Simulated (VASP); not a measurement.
# Rh in VASP: relaxation of the atoms with LDA

Aim: the relaxation of the atoms of Rh with LDA.

Everything below comes from runs of VASP 6.6.1. Logs are shortened: lines on timing, memory, paths and dates and some standing lists are left out, and cuts for length are marked.

## Step 1: The cell of the first run

The cell holds a slab with vacuum, 8 atoms: a = 3.905 Å, b = 3.905 Å, c = 23.577 Å, α = 90.00°, β = 90.00°, γ = 90.00°.

## Step 2: Relaxation of the atoms, LDA

INCAR reads:

```
PREC     = Accurate       # precision mode
ENCUT    = 520            # plane-wave cutoff, eV
EDIFF    = 1E-7           # SCF threshold, eV
ISMEAR   = -1             # smearing method
SIGMA    = 0.1            # smearing width, eV
LREAL    = F              # projectors in reciprocal space
LASPH    = T              # aspherical terms in the spheres
NELM     = 60             # most SCF steps
ALGO     = Normal         # electronic algorithm
ISIF     = 2              # what is computed and relaxed
LWAVE    = F              # write WAVECAR
LCHARG   = F              # write CHGCAR
LDIPOL   = T            
IDIPOL   = 3            
DIPOL    = 0.5 0.5 0.500
GGA      = CA             # functional
IBRION   = 2              # ionic algorithm
NSW      = 100            # ionic steps
EDIFFG   = -0.01          # ionic threshold
KPAR     = 4
```

KPOINTS reads:

```
regular mesh
0
Gamma
  10 10 1
```

POSCAR reads:

```
Rh
1.0
    3.9050000000      0.0000000000      0.0000000000
    0.0000000000      3.9050000000      0.0000000000
    0.0000000000      0.0000000000     23.5770546782
Rh
8
Selective dynamics
Direct
    0.0000000000      0.5000000000      0.3817270699  F F F
    0.5000000000      0.0000000000      0.3817270699  F F F
    0.0000000000      0.0000000000      0.4605756900  F F F
    0.5000000000      0.5000000000      0.4605756900  F F F
    0.0000000000      0.5000000000      0.5394243100  T T T
    0.5000000000      0.0000000000      0.5394243100  T T T
    0.0000000000      0.0000000000      0.6182729301  T T T
    0.5000000000      0.5000000000      0.6182729301  T T T
```

Potentials or basis: VASP PAW LDA potentials, release 64 (Rh_pv).

On the command line:

```
$ cat potpaw_LDA.64/Rh_pv/POTCAR > POTCAR
$ mpirun -np 4 vasp_std > vasp.out
```

OUTCAR:

```text
PREC = Accurate
   ENCUT = 520
   EDIFF = 1E-7
   ISMEAR = -1
   LREAL = F
   LASPH = T
   NELM = 60
   ISIF = 2
   GGA = CA
   IBRION = 2
   NSW = 100
   EDIFFG = -0.01

 ion  position               nearest neighbor table
   1  0.000  0.500  0.382-   3 2.70   4 2.70   3 2.70   4 2.70   2 2.76   2 2.76   2 2.76   2 2.76

   2  0.500  0.000  0.382-   3 2.70   4 2.70   4 2.70   3 2.70   1 2.76   1 2.76   1 2.76   1 2.76

   3  0.000  0.000  0.461-   5 2.70   6 2.70   5 2.70   6 2.70   1 2.70   1 2.70   2 2.70   2 2.70
                             4 2.76   4 2.76   4 2.76   4 2.76
   4  0.500  0.500  0.461-   5 2.70   6 2.70   6 2.70   5 2.70   2 2.70   1 2.70   1 2.70   2 2.70
                             3 2.76   3 2.76   3 2.76   3 2.76
   5  0.000  0.500  0.539-   3 2.70   4 2.70   3 2.70   4 2.70   7 2.70   7 2.70   8 2.70   8 2.70
                             6 2.76   6 2.76   6 2.76   6 2.76
   6  0.500  0.000  0.539-   3 2.70   4 2.70   4 2.70   3 2.70   7 2.70   8 2.70   8 2.70   7 2.70
                             5 2.76   5 2.76   5 2.76   5 2.76
   7  0.000  0.000  0.618-   5 2.70   6 2.70   5 2.70   6 2.70   8 2.76   8 2.76   8 2.76   8 2.76
[... 9 lines left out ...]
 A1 = (   3.9050000000,   0.0000000000,   0.0000000000)
 A2 = (   0.0000000000,   3.9050000000,   0.0000000000)
 A3 = (   0.0000000000,   0.0000000000,  23.5770546782)

Analysis of symmetry for initial positions (statically):
=====================================================================
 Subroutine PRICEL returns following result:

  LATTYP: Found a simple tetragonal cell.
 ALAT       =     2.7612519805
 C/A-ratio  =     8.5385378967
[... 12 lines left out ...]
 Subroutine GETGRP returns: Found 16 space group operations
 (whereof  8 operations were pure point group operations)
 out of a pool of 16 trial point group operations.

The static configuration has the point symmetry C_4v.
 The point group associated with its full space group is D_4h.

Analysis of symmetry for dynamics (positions and initial velocities):
=====================================================================
 Subroutine PRICEL returns following result:

  LATTYP: Found a simple tetragonal cell.
 ALAT       =     2.7612519805
 C/A-ratio  =     8.5385378967
[... 12 lines left out ...]
 Subroutine GETGRP returns: Found 16 space group operations
 (whereof  8 operations were pure point group operations)
 out of a pool of 16 trial point group operations.

The dynamic configuration has the point symmetry C_4v.
 The point group associated with its full space group is D_4h.

Analysis of constrained symmetry for selective dynamics:
=====================================================================
 Subroutine PRICEL returns following result:

  LATTYP: Found a simple tetragonal cell.
 ALAT       =     2.7612519805
 C/A-ratio  =     8.5385378967
[... 12 lines left out ...]
 Subroutine GETGRP returns: Found  8 space group operations
 (whereof  8 operations were pure point group operations)
 out of a pool of 16 trial point group operations.

The constrained configuration has the point symmetry C_4v.

 Subroutine INISYM returns: Found  8 space group operations
 (whereof  8 operations are pure point group operations),
 and found     2 'primitive' translations

----------------------------------------------------------------------------------------

                                     Primitive cell

  volume of cell :     179.7635

  direct lattice vectors                    reciprocal lattice vectors
     1.952500000 -1.952500000  0.000000000     0.256081946 -0.256081946  0.000000000
     1.952500000  1.952500000  0.000000000     0.256081946  0.256081946  0.000000000
     0.000000000  0.000000000 23.577054678     0.000000000  0.000000000  0.042414119

  length of vectors
     2.761251981  2.761251981 23.577054678     0.362154561  0.362154561  0.042414119

  position of ions in fractional coordinates (direct lattice)
     0.500000000  0.500000000  0.381727070
     0.000000000  0.000000000  0.460575690
     0.500000000  0.500000000  0.539424310
     0.000000000  0.000000000  0.618272930

  ion indices of the primitive-cell ions
   primitive index   ion index
                 1           1
                 2           3
                 3           5
                 4           7

----------------------------------------------------------------------------------------

 KPOINTS: regular mesh

Automatic generation of k-mesh.
 Grid dimensions read from file:
 generate k-points for:   10   10    1

 Generating k-lattice:

  Cartesian coordinates                     Fractional coordinates (reciprocal lattice)
     0.025608195  0.000000000  0.000000000     0.100000000  0.000000000  0.000000000
     0.000000000  0.025608195  0.000000000     0.000000000  0.100000000  0.000000000
     0.000000000  0.000000000  0.042414119     0.000000000  0.000000000  1.000000000

  Length of vectors
     0.025608195  0.025608195  0.042414119

  Shift w.r.t. Gamma in fractional coordinates (k-lattice)
     0.000000000  0.000000000  0.000000000

 Subroutine IBZKPT returns following result:
 ===========================================

 Found     21 irreducible k-points:

 Following reciprocal coordinates:
            Coordinates               Weight
  0.000000  0.000000  0.000000      1.000000
  0.100000  0.000000  0.000000      4.000000
  0.200000  0.000000  0.000000      4.000000
  0.300000  0.000000  0.000000      4.000000
  0.400000  0.000000  0.000000      4.000000
  0.500000  0.000000  0.000000      2.000000
[... 13 lines left out ...]
  0.500000  0.400000  0.000000      4.000000
  0.500000  0.500000  0.000000      1.000000
   k-points           NKPTS =     21   k-points in BZ     NKDIM =     21   number of bands    NBANDS=     72
   number of dos      NEDOS =    301   number of ions     NIONS =      8
   total plane-waves  NPLWV = 162000
   dimension x,y,z NGX =    30 NGY =   30 NGZ =  180
   dimension x,y,z NGXF=    60 NGYF=   60 NGZF=  360
   ions per type =               8
   NGX,Y,Z   is equivalent  to a cutoff of  12.77, 12.77, 12.69 a.u.
   NGXF,Y,Z  is equivalent  to a cutoff of  25.54, 25.54, 25.38 a.u.
 SYSTEM =  unknown system
   PREC   = accura    normal or accurate (medium, high low for compatibility)
   ISTART =      0    job   : 0-new  1-cont  2-samecut
   ICHARG =      2    charge: 1-file 2-atom 10-const
   ISPIN  =      1    spin polarized calculation?
   LNONCOLLINEAR =      F non collinear calculations
   LSORBIT =      F    spin-orbit coupling
   LASPH  =      T    aspherical Exc in radial PAW
   ENCUT  =  520.0 eV  38.22 Ry    6.18 a.u.   7.26  7.26 43.84*2*pi/ulx,y,z
   NELM   =     60;   NELMIN=  2; NELMDL= -5     # of ELM steps
   EDIFF  = 0.1E-06   stopping-criterion for ELM
   LREAL  =      F    real-space projection
   EDIFFG = -.1E-01   stopping-criterion for IOM
   NSW    =    100    number of steps for IOM
   IBRION =      2    ionic relax: 0-MD 1-quasi-New 2-CG
   NFREE  =      1    steps in history (QN), initial steepest desc. (CG)
   ISIF   =      2    stress and relaxation
   ISYM   =      2    0-nonsym 1-usesym 2-fastsym
   POTIM  = 0.5000    time-step for ionic-motion
   TEBEG  =    0.0;   TEEND  =   0.0 temperature during run
   PSTRESS=    0.0 pullay stress
   NELECT =     120.0000    total number of electrons
   NUPDOWN=      -1.0000    fix difference up-down
   EMIN   =  10.00;   EMAX   =-10.00  energy-range for DOS
   EFERMI =   0.00;   METHOD = LEGACY
   ISMEAR =    -1;   SIGMA  =   0.10  broadening in eV -4-tet -1-fermi 0-gaus
   EFERMI_NEDOS =   21; number of points for ismear=-14 and -15
   IALGO  =     38    algorithm
   IMIX   =      4    mixing-type and parameters
     AMIX     =   0.40;   BMIX     =  1.00
     AMIX_MAG =   1.60;   BMIX_MAG =  1.00
  volume/ion in A,a.u.               =      44.94       303.28
  Fermi-wavevector in a.u.,A,eV,Ry     =   1.135598  2.145969 17.545846  1.289583
  Thomas-Fermi vector in A             =   2.272303
   LORBIT       =      0    0 simple, 1 ext, 2 COOP (PROOUT), +10 PAW based schemes
   GGA     = CA    functional components
   LHFCALC =     F    Hartree Fock is set to
   AEXX    =    0.0000 exact exchange contribution
   IVDW    =     0    specifies the selected vdW correction
   LEPSILON=     F    determine dielectric tensor
   LRPA    =     F    only Hartree local field effects (RPA)
 conjugate gradient relaxation of ions
 non-spin polarized calculation
  energy-cutoff  :      520.00
  volume of cell :      359.53
 maximum number of plane-waves:      9740
 NGX is ok and might be reduce to    30
   NGX = 15   NGY = 15   NGZ = 87

--------------------------------------- Ionic step        1  -------------------------------------------

 number of electron     120.0000018 magnetization

 Free energy of the ion-electron system (eV)
  ---------------------------------------------------
  ext. energy  EPLUGINS =         0.00000000
  ---------------------------------------------------
  free energy    TOTEN  =       -63.15586901 eV

  energy without entropy =      -62.63076161  energy(sigma->0) =      -62.89331531

------------------------ aborting loop because EDIFF is reached ----------------------------------------

  FORCE on cell =-STRESS in cart. coord.  units (eV):
  Direction    XX          YY          ZZ          XY          YZ          ZX
  --------------------------------------------------------------------------------------
  -------------------------------------------------------------------------------------
  Total      -20.7860028    -20.7860028    -10.3034834      0.0000000      0.0000000      0.0000000
  in kB      -92.6296317    -92.6296317    -45.9158925      0.0000000      0.0000000      0.0000000
  external PRESSURE =     -77.0583853 kB  Pullay stress =       0.0000000 kB
[... 191 lines left out ...]
  FREE ENERGIE OF THE ION-ELECTRON SYSTEM (eV)
  ---------------------------------------------------
  free  energy   TOTEN  =       -63.3414320073 eV

  energy  without entropy=      -62.8263636686  energy(sigma->0) =      -63.08389784

 dipolmoment           0.000000      0.000000     -0.009616 electrons x Angstroem

--------------------------------------- Ionic step        6  -------------------------------------------

 number of electron     120.0000017 magnetization

------------------------ aborting loop because EDIFF is reached ----------------------------------------
[... 81 lines left out ...]
 number of electron     120.0000016 magnetization

------------------------ aborting loop because EDIFF is reached ----------------------------------------

 vacuum level on the upper side and lower side of the slab       (xc-potential included)         0.004        -0.017

  FORCE on cell =-STRESS in cart. coord.  units (eV):
  Direction    XX          YY          ZZ          XY          YZ          ZX
  --------------------------------------------------------------------------------------
  -------------------------------------------------------------------------------------
  Total      -17.2834271    -17.2834271     -3.9543159      0.0000000      0.0000000     -0.0000000
  in kB      -77.0209403    -77.0209403    -17.6218018      0.0000000      0.0000000     -0.0000000
  external PRESSURE =     -57.2212275 kB  Pullay stress =       0.0000000 kB
[... 29 lines left out ...]
--------------------------------------- Ionic step        9  -------------------------------------------

 number of electron     120.0000016 magnetization

 dipolmoment           0.000000      0.000000      0.001801 electrons x Angstroem

 Free energy of the ion-electron system (eV)
  ---------------------------------------------------
  ext. energy  EPLUGINS =         0.00000000
  ---------------------------------------------------
  free energy    TOTEN  =       -63.34229886 eV

  energy without entropy =      -62.82775811  energy(sigma->0) =      -63.08502848

 E-fermi :  -0.2060     XC(G=0):  -5.3037

 val. band max:       -0.2122791685   @ k =   0.5000   0.4000   0.0000
 cond. band min:      -0.2046200072   @ k =   0.5000   0.4000   0.0000
 fundamental gap:      0.0076591613
 Fermi energy:        -0.2059755935

 k-point     1 :       0.0000    0.0000    0.0000
  band No.  band energies     occupation
      1     -47.0262      2.00000
      2     -47.0262      2.00000
      3     -46.9609      2.00000
      4     -46.7543      2.00000
      5     -46.7202      2.00000
      6     -46.7202      2.00000
[... 1564 lines left out ...]
     71       2.4340      0.00000
     72       2.4340      0.00000

------------------------ aborting loop because EDIFF is reached ----------------------------------------

 vacuum level on the upper side and lower side of the slab       (xc-potential included)        -0.018        -0.027

  FORCE on cell =-STRESS in cart. coord.  units (eV):
  Direction    XX          YY          ZZ          XY          YZ          ZX
  --------------------------------------------------------------------------------------
  -------------------------------------------------------------------------------------
  Total      -17.2569749    -17.2569749     -3.9218671      0.0000000      0.0000000      0.0000000
  in kB      -76.9030605    -76.9030605    -17.4771987      0.0000000      0.0000000      0.0000000
  external PRESSURE =     -57.0944399 kB  Pullay stress =       0.0000000 kB
[... 23 lines left out ...]
  FREE ENERGIE OF THE ION-ELECTRON SYSTEM (eV)
  ---------------------------------------------------
  free  energy   TOTEN  =       -63.3422988554 eV

  energy  without entropy=      -62.8277581114  energy(sigma->0) =      -63.08502848

 reached required accuracy - stopping structural energy minimisation

 vacuum level on the upper side and lower side of the slab         5.218         5.207
```

Run time: 45 min. Hardware: 4 MPI ranks of AMD EPYC, shared host; peak memory 0.54 GiB.

Results:

* Free energy: -63.3423 eV
* Energy gained by relaxing: 23.3 meV/atom
* Ionic steps: 9
* Band gap on the k mesh: zero (bands 60 and 61 overlap by 0.68 eV)

Step by step:
```csv
step,energy change (eV),largest force on free atoms (eV/Å),pressure (GPa)
1,0.0000,1.1064,-7.71
2,-0.1092,0.6113,-7.16
3,-0.1313,0.4160,-6.70
4,-0.1523,0.3395,-6.49
5,-0.1856,0.0723,-5.81
6,-0.1864,0.0187,-5.67
7,-0.1864,0.0217,-5.69
8,-0.1864,0.0147,-5.72
9,-0.1864,0.0039,-5.71
```

Final structure:
```
CELL_PARAMETERS angstrom
3.90500 0.00000 0.00000
0.00000 3.90500 0.00000
0.00000 0.00000 23.57705
ATOMIC_POSITIONS crystal
Rh 0.00000 0.50000 0.38173
Rh 0.50000 0.00000 0.38173
Rh 0.00000 0.00000 0.46058
Rh 0.50000 0.50000 0.46058
Rh 0.00000 0.50000 0.53782
Rh 0.50000 0.00000 0.53782
Rh 0.00000 0.00000 0.61078
Rh 0.50000 0.50000 0.61078
```
